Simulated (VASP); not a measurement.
All values below come from PBEsol GGA, VASP's PBE PAW potentials (set 64) (plane waves; VASP).

Gaps are without spin-orbit coupling.

| Item | Value |
|---|---|
| volume per atom | 20.28 Å³/atom |
| band gap (over mesh and band path) | 1.48 eV |
| smallest direct gap (over mesh and band path) | 1.53 eV |

Q: Which relaxed crystal gives these values?
A. KMgH3, Pm-3m (221)
B. AlGaP2, P-4m2 (115)
C. AlN, Fm-3m (225)
D. ZnCdSe2, R3m (160)

A: B, AlGaP2, P-4m2 (115)
